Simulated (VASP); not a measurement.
# Cu2W (P6/mmm) in VASP: a series of runs

Runs on Cu2W. Level: PBE. Tasks: single point, relaxation of cell and atoms.

All numbers are computed with VASP 6.6.1; they aren't measurements. Logs are shortened: lines on timing, memory, paths and dates and some standing lists are left out, and cuts for length are marked.

### Step 1. The structure

Symmetry: P6/mmm, No. 191, hexagonal system. Conventional cell: a = 4.218 Å, b = 4.218 Å, c = 2.581 Å, α = 90.00°, β = 90.00°, γ = 120.00°. Around Cu (site symmetry -6m2) lie 5 Cu at 2.43 to 2.58 Å and 6 W at 2.76 Å. Around W (site symmetry 6/mmm) lie 2 W at 2.58 Å and 12 Cu at 2.76 Å.

The cell was built by a generator and needn't be a form met in nature.

### Step 2. Single point, PBE

Input file INCAR:

```
SYSTEM = Cu2W
ALGO     = Normal         ! electronic algorithm
EDIFF    = 1E-7           ! SCF threshold, eV
ENCUT    = 520            ! plane-wave cutoff, eV
GGA      = PE             ! functional
ISIF     = 2              ! what is computed and relaxed
ISMEAR   = 0              ! smearing method
LASPH    = .True.         ! aspherical terms in the spheres
LCHARG   = .False.        ! write CHGCAR
LREAL    = .False.        ! projectors in reciprocal space
LWAVE    = .False.        ! write WAVECAR
NBANDS   = 25             ! bands
NELM     = 100            ! most SCF steps
PREC     = Accurate       ! precision mode
SIGMA    = 0.1            ! smearing width, eV
```

Input file KPOINTS:

```
k-points
0
Gamma
  12 12 18
  0 0 0
```

Input file POSCAR:

```
Cu2W
1.0
    4.2175289935      0.0000000000      0.0000000000
   -2.1087644968      3.6524872496      0.0000000000
    0.0000000000      0.0000000000      2.5806074731
Cu W
2 1
Direct
    0.3333333333      0.6666666667      0.5000000000
    0.6666666667      0.3333333333      0.5000000000
    0.0000000000      0.0000000000      0.0000000000
```

Potentials or basis: VASP PAW PBE potentials, release 64 (Cu, W_sv).

Command:

```
> cat potpaw_PBE.64/Cu/POTCAR potpaw_PBE.64/W_sv/POTCAR > POTCAR
> mpirun -np 1 vasp_std > vasp.out
```

OUTCAR:

```text
SYSTEM = Cu2W
   EDIFF = 1E-7
   ENCUT = 520
   GGA = PE
   ISIF = 2
   ISMEAR = 0
   LASPH = .True.
   LREAL = .False.
   NELM = 100
   PREC = Accurate

 ion  position               nearest neighbor table
   1  0.333  0.667  0.500-   2 2.43   2 2.43   2 2.43   3 2.76   3 2.76   3 2.76   3 2.76   3 2.76
                             3 2.76
   2  0.667  0.333  0.500-   1 2.43   1 2.43   1 2.43   3 2.76   3 2.76   3 2.76   3 2.76   3 2.76
                             3 2.76
   3  0.000  0.000  0.000-   1 2.76   2 2.76   1 2.76   2 2.76   2 2.76   2 2.76   1 2.76   1 2.76
                             2 2.76   2 2.76   1 2.76   1 2.76

  LATTYP: Found a hexagonal cell.
 ALAT       =     4.2175289935
 C/A-ratio  =     0.6118766408

  Lattice vectors:

 A1 = (   4.2175289935,   0.0000000000,   0.0000000000)
 A2 = (  -2.1087644968,   3.6524872496,   0.0000000000)
 A3 = (   0.0000000000,   0.0000000000,   2.5806074731)

Analysis of symmetry for initial positions (statically):
=====================================================================
 Subroutine PRICEL returns:
 Original cell was already a primitive cell.

 Routine SETGRP: Setting up the symmetry group for a
 hexagonal supercell.

 Subroutine GETGRP returns: Found 24 space group operations
 (whereof 24 operations were pure point group operations)
 out of a pool of 24 trial point group operations.

The static configuration has the point symmetry D_6h.

Analysis of symmetry for dynamics (positions and initial velocities):
=====================================================================
 Subroutine PRICEL returns:
 Original cell was already a primitive cell.

 Routine SETGRP: Setting up the symmetry group for a
 hexagonal supercell.

 Subroutine GETGRP returns: Found 24 space group operations
 (whereof 24 operations were pure point group operations)
 out of a pool of 24 trial point group operations.

The dynamic configuration has the point symmetry D_6h.

 Subroutine INISYM returns: Found 24 space group operations
 (whereof 24 operations are pure point group operations),
 and found     1 'primitive' translations

----------------------------------------------------------------------------------------

                                     Primitive cell

  volume of cell :      39.7529

  direct lattice vectors                    reciprocal lattice vectors
     4.217528994  0.000000000  0.000000000     0.237105661  0.136893017  0.000000000
    -2.108764497  3.652487250  0.000000000     0.000000000  0.273786034  0.000000000
     0.000000000  0.000000000  2.580607473     0.000000000  0.000000000  0.387505659

  length of vectors
     4.217528994  4.217528994  2.580607473     0.273786034  0.273786034  0.387505659

  position of ions in fractional coordinates (direct lattice)
     0.333333333  0.666666667  0.500000000
     0.666666667  0.333333333  0.500000000
     0.000000000  0.000000000  0.000000000

  ion indices of the primitive-cell ions
   primitive index   ion index
                 1           1
                 2           2
                 3           3

----------------------------------------------------------------------------------------

 KPOINTS: k-points

Automatic generation of k-mesh.
 Grid dimensions read from file:
 generate k-points for:   12   12   18

 Generating k-lattice:

  Cartesian coordinates                     Fractional coordinates (reciprocal lattice)
     0.019758805  0.011407751  0.000000000     0.083333333  0.000000000  0.000000000
     0.000000000  0.022815503  0.000000000     0.000000000  0.083333333  0.000000000
     0.000000000  0.000000000  0.021528092     0.000000000  0.000000000  0.055555556

  Length of vectors
     0.022815503  0.022815503  0.021528092

  Shift w.r.t. Gamma in fractional coordinates (k-lattice)
     0.000000000  0.000000000  0.000000000

 Subroutine IBZKPT returns following result:
 ===========================================

 Found    190 irreducible k-points:

 Following reciprocal coordinates:
            Coordinates               Weight
  0.000000  0.000000  0.000000      1.000000
  0.083333 -0.000000  0.000000      6.000000
  0.166667 -0.000000  0.000000      6.000000
  0.250000 -0.000000  0.000000      6.000000
  0.333333  0.000000  0.000000      6.000000
  0.416667  0.000000  0.000000      6.000000
[... 16 lines left out ...]
  0.250000 -0.000000  0.055556     12.000000
  0.333333  0.000000  0.055556     12.000000
 [... further k-points ...]
   k-points           NKPTS =    190   k-points in BZ     NKDIM =    190   number of bands    NBANDS=     25
   number of dos      NEDOS =    301   number of ions     NIONS =      3
   total plane-waves  NPLWV =  20480
   dimension x,y,z NGX =    32 NGY =   32 NGZ =   20
   dimension x,y,z NGXF=    64 NGYF=   64 NGZF=   40
   ions per type =               2   1
   NGX,Y,Z   is equivalent  to a cutoff of  12.61, 12.61, 12.88 a.u.
   NGXF,Y,Z  is equivalent  to a cutoff of  25.23, 25.23, 25.77 a.u.
 SYSTEM =  Cu2W
   PREC   = accura    normal or accurate (medium, high low for compatibility)
   ISTART =      0    job   : 0-new  1-cont  2-samecut
   ICHARG =      2    charge: 1-file 2-atom 10-const
   ISPIN  =      1    spin polarized calculation?
   LNONCOLLINEAR =      F non collinear calculations
   LSORBIT =      F    spin-orbit coupling
   LASPH  =      T    aspherical Exc in radial PAW
   ENCUT  =  520.0 eV  38.22 Ry    6.18 a.u.   7.84  7.84  4.80*2*pi/ulx,y,z
   NELM   =    100;   NELMIN=  2; NELMDL= -5     # of ELM steps
   EDIFF  = 0.1E-06   stopping-criterion for ELM
   LREAL  =      F    real-space projection
   EDIFFG = 0.1E-05   stopping-criterion for IOM
   NSW    =      0    number of steps for IOM
   IBRION =     -1    ionic relax: 0-MD 1-quasi-New 2-CG
   NFREE  =      0    steps in history (QN), initial steepest desc. (CG)
   ISIF   =      2    stress and relaxation
   ISYM   =      2    0-nonsym 1-usesym 2-fastsym
   POTIM  = 0.5000    time-step for ionic-motion
   TEBEG  =    0.0;   TEEND  =   0.0 temperature during run
   PSTRESS=    0.0 pullay stress
   NELECT =      36.0000    total number of electrons
   NUPDOWN=      -1.0000    fix difference up-down
   EMIN   =  10.00;   EMAX   =-10.00  energy-range for DOS
   EFERMI =   0.00;   METHOD = LEGACY
   ISMEAR =     0;   SIGMA  =   0.10  broadening in eV -4-tet -1-fermi 0-gaus
   EFERMI_NEDOS =   21; number of points for ismear=-14 and -15
   IALGO  =     38    algorithm
   IMIX   =      4    mixing-type and parameters
     AMIX     =   0.40;   BMIX     =  1.00
     AMIX_MAG =   1.60;   BMIX_MAG =  1.00
  volume/ion in A,a.u.               =      13.25        89.42
  Fermi-wavevector in a.u.,A,eV,Ry     =   1.583870  2.993080 34.132158  2.508643
  Thomas-Fermi vector in A             =   2.683574
   LORBIT       =      0    0 simple, 1 ext, 2 COOP (PROOUT), +10 PAW based schemes
   GGA     = PE    functional components
   LHFCALC =     F    Hartree Fock is set to
   AEXX    =    0.0000 exact exchange contribution
   IVDW    =     0    specifies the selected vdW correction
   LEPSILON=     F    determine dielectric tensor
   LRPA    =     F    only Hartree local field effects (RPA)
 non-spin polarized calculation
 Gauss-broadening in eV      SIGMA  =   0.10
  energy-cutoff  :      520.00
  volume of cell :       39.75
 maximum number of plane-waves:      1095
 NGX is ok and might be reduce to    32
   NGX = 15   NGY = 15   NGZ =  9

 number of electron      35.9999988 magnetization

 Free energy of the ion-electron system (eV)
  ---------------------------------------------------
  ext. energy  EPLUGINS =         0.00000000
  ---------------------------------------------------
  free energy    TOTEN  =       -19.26318822 eV

  energy without entropy =      -19.24815986  energy(sigma->0) =      -19.25567404

 E-fermi :   9.4206     XC(G=0): -13.0722

 val. band max:        9.4203642121   @ k =   0.4167   0.0833   0.0000
 cond. band min:       9.4274105739   @ k =   0.2500   0.2500   0.2778
 fundamental gap:      0.0070463618
 Fermi energy:         9.4205898737

 k-point     1 :       0.0000    0.0000    0.0000
  band No.  band energies     occupation
      1     -64.9865      2.00000
      2     -29.2690      2.00000
      3     -29.2690      2.00000
      4     -28.3064      2.00000
      5      -0.4080      2.00000
      6       4.0822      2.00000
[... 17 lines left out ...]
     24      17.9528      0.00000
     25      17.9528      0.00000

 k-point     2 :       0.0833   -0.0000    0.0000
  band No.  band energies     occupation
      1     -64.9864      2.00000
      2     -29.2699      2.00000
      3     -29.2692      2.00000
      4     -28.3064      2.00000
      5      -0.3112      2.00000
      6       4.0931      2.00000
[... 17 lines left out ...]
     24      18.2708      0.00000
     25      18.3171      0.00000

 k-point     3 :       0.1667   -0.0000    0.0000
  band No.  band energies     occupation
      1     -64.9864      2.00000
      2     -29.2725      2.00000
      3     -29.2696      2.00000
      4     -28.3064      2.00000
      5      -0.0254      2.00000
      6       4.0938      2.00000
[... 17 lines left out ...]
     24      18.5997      0.00000
     25      19.1244      0.00000

 k-point     4 :       0.2500   -0.0000    0.0000
  band No.  band energies     occupation
      1     -64.9863      2.00000
      2     -29.2759      2.00000
      3     -29.2703      2.00000
      4     -28.3064      2.00000
      5       0.4342      2.00000
      6       3.9497      2.00000
[... 17 lines left out ...]
     24      18.9874      0.00000
     25      20.0402      0.00000
[... 477 lines left out ...]
 k-point    22 :       0.1667   -0.0000    0.0556
  band No.  band energies     occupation
      1     -64.9828      2.00000
      2     -29.2673      2.00000
      3     -29.2645      2.00000
      4     -28.3544      2.00000
      5       0.0630      2.00000
      6       4.1765      2.00000
[... 17 lines left out ...]
     24      18.5832      0.00000
     25      19.1714      0.00000

 k-point    23 :       0.2500   -0.0000    0.0556
  band No.  band energies     occupation
      1     -64.9827      2.00000
      2     -29.2707      2.00000
      3     -29.2651      2.00000
      4     -28.3543      2.00000
      5       0.5209      2.00000
      6       4.0124      2.00000
[... 17 lines left out ...]
     24      18.9838      0.00000
     25      20.1216      0.00000

 k-point    24 :       0.3333    0.0000    0.0556
  band No.  band energies     occupation
      1     -64.9827      2.00000
      2     -29.2741      2.00000
      3     -29.2658      2.00000
      4     -28.3543      2.00000
      5       1.1236      2.00000
      6       3.7390      2.00000
[... 17 lines left out ...]
     24      19.7065      0.00000
     25      21.0029      0.00000

 [... further k-points ...]
[... 5 lines left out ...]
  --------------------------------------------------------------------------------------
  -------------------------------------------------------------------------------------
  Total        0.1774641      0.1774641      0.1554733     -0.0000000      0.0000000     -0.0000000
  in kB        7.1524075      7.1524076      6.2661040     -0.0000000      0.0000000     -0.0000000
  external PRESSURE =       6.8569730 kB  Pullay stress =       0.0000000 kB

 VOLUME and BASIS-vectors are now :
 -----------------------------------------------------------------------------
  energy-cutoff  :      520.00
  volume of cell :       39.75
      direct lattice vectors                 reciprocal lattice vectors
     4.217528994  0.000000000  0.000000000     0.237105661  0.136893017  0.000000000
    -2.108764497  3.652487250  0.000000000     0.000000000  0.273786034  0.000000000
     0.000000000  0.000000000  2.580607473     0.000000000  0.000000000  0.387505659

 POSITION                                       TOTAL-FORCE (eV/Angst)
 -----------------------------------------------------------------------------------
     -0.00000      2.43499      1.29030         0.000000      0.000000      0.000000
      2.10876      1.21750      1.29030        -0.000000     -0.000000      0.000000
      0.00000      0.00000      0.00000         0.000000      0.000000      0.000000
 -----------------------------------------------------------------------------------
    total drift:                               -0.000000      0.000000     -0.000000

  FREE ENERGIE OF THE ION-ELECTRON SYSTEM (eV)
  ---------------------------------------------------
  free  energy   TOTEN  =       -19.2631882189 eV

  energy  without entropy=      -19.2481598608  energy(sigma->0) =      -19.25567404
```

Run time: 66 s. Hardware: 1 thread of Intel Xeon 6975P-C (Granite Rapids), shared host; peak memory 0.29 GiB.

Results:

```yaml
Free_energy: -19.2632 eV
Pressure: 0.7 GPa
Band_gap_on_the_k_mesh: none (metal or under the smearing width)
```

Levels at points of the mesh, in eV from the Fermi level:
| k point | band 14 | band 15 | band 16 | band 17 | band 18 | band 19 | band 20 | band 21 | band 22 | band 23 |
| --- | --- | --- | --- | --- | --- | --- | --- | --- | --- | --- |
| (0.00, 0.00, 0.00) | -3.06 | -2.92 | -2.92 | -2.65 | -2.65 | 3.06 | 3.06 | 4.19 | 4.93 | 4.93 |
| (0.50, 0.00, 0.00) | -2.98 | -2.84 | -2.76 | -2.60 | -0.65 | -0.06 | 0.04 | 2.66 | 3.11 | 7.21 |
| (0.00, 0.00, 0.50) | -3.50 | -2.29 | -0.84 | -0.84 | -0.50 | 1.15 | 1.15 | 5.99 | 5.99 | 6.31 |
| (0.50, 0.00, 0.50) | -2.93 | -2.87 | -1.90 | -1.44 | 0.08 | 0.46 | 1.10 | 1.85 | 6.10 | 8.01 |

Spin-orbit coupling is left out, which matters for the levels of W.

(Part 1 of 2 ends here.)
